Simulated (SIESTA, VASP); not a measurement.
An input for SIESTA (GGA PBE, numerical atomic orbitals DZP, PseudoDojo PBE standard norm-conserving potentials (rewritten from UPF to PSML)):

```
# files in the folder: Zr.psml B.psml (PseudoDojo PBE standard)
SystemName  ZrB2
SystemLabel ZrB2

NumberOfAtoms                6
NumberOfSpecies              2
%block ChemicalSpeciesLabel
  1 40 Zr
  2 5 B
%endblock ChemicalSpeciesLabel
LatticeConstant              1.0 Ang
%block LatticeVectors
     3.170000000    0.000000000    0.000000000
    -1.585000000    2.745301000    0.000000000
     0.000000000    0.000000000   17.295000000
%endblock LatticeVectors
AtomicCoordinatesFormat      Ang
%block AtomicCoordinatesAndAtomicSpecies
     0.004231950   -0.089326604    7.717219245  1
     0.023773415    0.044130714   11.324420100  1
     1.545736380    0.938678809    6.081838635  2
     0.011429435    1.851076851    5.970666375  2
     1.615357505    0.927447782    9.515311215  2
    -0.030528685    1.818594449    9.510537795  2
%endblock AtomicCoordinatesAndAtomicSpecies

XC.functional                GGA
XC.authors                   PBE
PAO.BasisSize                DZP
PAO.EnergyShift              0.01 Ry
MeshCutoff                   400 Ry
%block kgrid.MonkhorstPack
   10   0   0  0.0
    0  10   0  0.0
    0   0   1  0.0
%endblock kgrid.MonkhorstPack
OccupationFunction           FD
ElectronicTemperature        1160.45 K

MaxSCFIterations             150
SCF.Mixer.Method             Broyden
SCF.Mixer.Weight             0.1
SCF.Mixer.History            8
SCF.DM.Tolerance             1.0E-04
Diag.ParallelOverK           true
WriteForces                  true
```

Q: Write the VASP files for the same calculation.

A: One set of files that does it:

### INCAR
```
LMAXMIX=4   # l cut-off of mixed one-centre charges
ISMEAR=-1   # Fermi-Dirac
LCHARG=F
SIGMA=0.1
EDIFF=1E-6
LREAL=F   # projection in real space or not
ALGO=Normal   # blocked Davidson
LWAVE=F
PREC=Accurate
NELM=100   # most electronic steps
GGA=PE   # PBE
SYSTEM=ZrB2
ISIF=2   # forces and stress, cell fixed
ENCUT=400
LASPH=T   # aspherical one-centre terms
```

**POSCAR**
```
ZrB2
1
    3.1700000000     0.0000000000     0.0000000000
   -1.5850000000     2.7453010000     0.0000000000
    0.0000000000     0.0000000000    17.2950000000
Zr B
2 4
Direct
 -0.0149340000  -0.0325380000   0.4462110000
  0.0155370000   0.0160750000   0.6547800000
  0.6585750000   0.3419220000   0.3516530000
  0.3407410000   0.6742710000   0.3452250000
  0.6784920000   0.3378310000   0.5501770000
  0.3215890000   0.6624390000   0.5499010000
```

### KPOINTS
```
Automatic mesh
0
G
 10 10 1
```

POTCAR, in this order: Zr_sv B (PBE.64 set). Program: vasp_std.

The two runs describe the same crystal, functional and task. Each code takes its own potentials, basis and convergence tests.

The cell is a sheet with vacuum, built from a generated structure.
